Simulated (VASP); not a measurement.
```
AsB
1.0
    0.00000     2.40822     2.38414
    2.40822     0.00000     2.38414
    2.40822     2.40822     0.00000
B As
1 1
Cartesian
  0.00000   0.00000   0.00000
  1.20411   1.20411   1.19207
```

All values below come from PBE GGA, VASP's PBE PAW potentials (set 64) (plane waves; VASP). Settings: 600 eV cut-off, 10×10×10 Γ-centred mesh, Gaussian smearing of 0.050 eV, potentials B As.

Question: Give the stress tensor in GPa (positive for a compressed cell).

Answer: 
```
0.68  0.00  0.00
0.00  0.68  0.00
0.00  0.00  2.69
```
The pressure is its mean diagonal, 1.35 GPa.

The compound is BAs in the zinc blende structure. This cell was strained or had an atom moved on purpose.
